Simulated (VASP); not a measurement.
A convergence study with VASP on MnAs (NiAs type): a few settings are varied, all else stays as given below, so the limit is that of these other settings. The cell's lengths are 1 % over those of the tabulated start and one atom is moved, so it is off equilibrium.

```
CELL_PARAMETERS angstrom
      1.87860    -3.25383     0.00000
      1.87860     3.25383     0.00000
      0.00000     0.00000     5.75700
ATOMIC_POSITIONS crystal
  Mn 0.00000 0.00000 0.50000
  Mn 0.00000 0.00000 0.00000
  As 0.33333 0.66667 0.25000
  As 0.68280 0.34946 0.75000
```
Starting moments (μB, in the order of the record's atoms Mn Mn As As): 3.6 3.6 0.0 0.0.

Computed with PBE GGA, VASP's PBE PAW potentials (set 64) (plane waves; VASP). The last row used: 700 eV cut-off, 8×8×4 Γ-centred mesh, first-order Methfessel-Paxton smearing of 0.10 eV, potentials Mn_sv As.

The moments were started parallel, and other spin orders were not tried in this run. Energies of different potentials or hybrids have different zeros.

```json
[
 {"setting": "ENCUT = 300, POTCAR Mn_pv As", "E (eV/atom)": "-7.0387", "pressure (GPa)": "-5.28", "largest force (eV/Å)": "0.340", "moment (μB)": "6.564", "plane waves": "856"},
 {"setting": "ENCUT = 400, POTCAR Mn_pv As", "E (eV/atom)": "-7.0357", "pressure (GPa)": "-5.52", "largest force (eV/Å)": "0.340", "moment (μB)": "6.563", "plane waves": "1298"},
 {"setting": "ENCUT = 520, POTCAR Mn_pv As", "E (eV/atom)": "-7.0364", "pressure (GPa)": "(withheld)", "largest force (eV/Å)": "0.340", "moment (μB)": "6.562", "plane waves": "1910"},
 {"setting": "ENCUT = 700, POTCAR Mn_pv As", "E (eV/atom)": "-7.0364", "pressure (GPa)": "-5.04", "largest force (eV/Å)": "0.339", "moment (μB)": "6.562", "plane waves": "2990"},
 {"setting": "ENCUT = 900, POTCAR Mn_pv As", "E (eV/atom)": "-7.0365", "pressure (GPa)": "-4.99", "largest force (eV/Å)": "0.339", "moment (μB)": "6.562", "plane waves": "4360"},
 {"setting": "ENCUT = 300, POTCAR Mn As", "E (eV/atom)": "-7.0304", "pressure (GPa)": "-5.14", "largest force (eV/Å)": "0.338", "moment (μB)": "6.561", "plane waves": "856"},
 {"setting": "ENCUT = 400, POTCAR Mn As", "E (eV/atom)": "-7.0285", "pressure (GPa)": "-5.31", "largest force (eV/Å)": "0.338", "moment (μB)": "6.560", "plane waves": "1298"},
 {"setting": "ENCUT = 520, POTCAR Mn As", "E (eV/atom)": "-7.0286", "pressure (GPa)": "-5.11", "largest force (eV/Å)": "0.338", "moment (μB)": "6.560", "plane waves": "1910"},
 {"setting": "ENCUT = 700, POTCAR Mn As", "E (eV/atom)": "-7.0285", "pressure (GPa)": "-5.12", "largest force (eV/Å)": "0.338", "moment (μB)": "6.560", "plane waves": "2990"},
 {"setting": "ENCUT = 900, POTCAR Mn As", "E (eV/atom)": "-7.0286", "pressure (GPa)": "-5.11", "largest force (eV/Å)": "0.338", "moment (μB)": "6.560", "plane waves": "4360"},
 {"setting": "ENCUT = 300, POTCAR Mn_sv As", "E (eV/atom)": "-6.7180", "pressure (GPa)": "-85.21", "largest force (eV/Å)": "0.352", "moment (μB)": "6.551", "plane waves": "856"},
 {"setting": "ENCUT = 400, POTCAR Mn_sv As", "E (eV/atom)": "-7.0675", "pressure (GPa)": "-6.28", "largest force (eV/Å)": "0.340", "moment (μB)": "6.563", "plane waves": "1298"},
 {"setting": "ENCUT = 520, POTCAR Mn_sv As", "E (eV/atom)": "(withheld)", "pressure (GPa)": "(withheld)", "largest force (eV/Å)": "0.339", "moment (μB)": "(withheld)", "plane waves": "1910"},
 {"setting": "ENCUT = 700, POTCAR Mn_sv As", "E (eV/atom)": "-7.0724", "pressure (GPa)": "-5.26", "largest force (eV/Å)": "0.338", "moment (μB)": "6.568", "plane waves": "2990"}
]
```

Question: Some entries are withheld; supply them.

Answer: 
- ENCUT = 520, POTCAR Mn_sv As, E (eV/atom): -7.0712
- ENCUT = 520, POTCAR Mn_sv As, pressure (GPa): -6.20
- ENCUT = 520, POTCAR Mn_sv As, moment (μB): 6.566
- ENCUT = 520, POTCAR Mn_pv As, pressure (GPa): -5.01

The compound is MnAs in the NiAs type structure. The cell was not relaxed at this level, atoms are displaced from their ideal sites.
